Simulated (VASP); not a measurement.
VASP runs on GaSb (space group F-43m) share one base input (PBE GGA, plane waves, VASP's PBE PAW potentials (set 64)) and change the settings named in each case.

KPOINTS:
```
Automatic mesh
0
Gamma
6 6 6
0 0 0
```

### POSCAR
```
GaSb
1
    0.0000000000     3.1084970000     3.1084970000
    3.1084970000     0.0000000000     3.1084970000
    3.1084970000     3.1084970000     0.0000000000
Ga Sb
1 1
Direct
  0.0000000000   0.0000000000   0.0000000000
  0.7500000000   0.7500000000   0.7500000000
```

INCAR:
```
ISMEAR = 1   # Methfessel-Paxton
ALGO = Normal   # blocked Davidson
EDIFF = 1E-6   # SCF stop (eV)
PREC = Accurate
LASPH = T   # aspherical one-centre terms
NELM = 100   # most electronic steps
LMAXMIX = 4   # l cut-off of mixed one-centre charges
ENCUT = 300   # plane-wave cut-off (eV)
SIGMA = 0.1
LWAVE = F
LREAL = F
GGA = PE   # PBE
LCHARG = F
SYSTEM = GaSb
ISIF = 2
```

POTCAR, in this order: Ga_d Sb (PBE.64 set). Program: vasp_std.

```
change                                                                                                                                                        E(σ→0) (eV/atom)  pressure (GPa)  −TS (eV)
------------------------------------------------------------------------------------------------------------------------------------------------------------  ----------------  --------------  --------
base run                                                                                                                                                               -3.6719            0.04   -0.0003
GGA_COMPAT = .FALSE., LNONCOLLINEAR = .TRUE., LSORBIT = .TRUE., MAGMOM = 0.0 0.0 0.0 0.0 0.0 0.0, program vasp_ncl                                                     -3.7068            0.08   -0.0001
GGA removed, GGA_COMPAT = .FALSE., LNONCOLLINEAR = .TRUE., LSORBIT = .TRUE., MAGMOM = 0.0 0.0 0.0 0.0 0.0 0.0, POTCAR Ga_d Sb (LDA.64 set), program vasp_ncl           -4.3314           -3.50   -0.0003
GGA removed, POTCAR Ga_d Sb (LDA.64 set)                                                                                                                               -4.2943             ___   -0.0002
GGA = PS                                                                                                                                                               -4.0511           -2.24   -0.0003
GGA = RP                                                                                                                                                               -3.3368            1.50   -0.0003
GGA = RE                                                                                                                                                               -3.3867            1.09   -0.0003
GGA removed, LMIXTAU = .TRUE., METAGGA = R2SCAN                                                                                                                       -18.7802           -2.02   -0.0002
GGA = 91                                                                                                                                                               -3.6995           -0.01   -0.0003
```

### Question
What belongs in the gaps?

### Answer

- GGA removed, POTCAR Ga_d Sb (LDA.64 set), pressure (GPa): -3.62

Energies of different potentials or functionals have different zeros.  Unless said otherwise, spin-orbit coupling is left out, though it shifts the bands of the heavy elements here. At 300 eV the pressure can carry a Pulay error.

Left out are runs that ran out of time, are held back, or changed the cell or the kind of run, fixed moments of cells without a moment, rows past the twelfth, gaps on odd meshes, pressures of charged cells and columns that move by less than the noise.

The structure comes from a computed database's GaSb entry; how it stands against other phases isn't given here. The cell was not relaxed at this level, its lattice was scaled by up to 2.5 %.
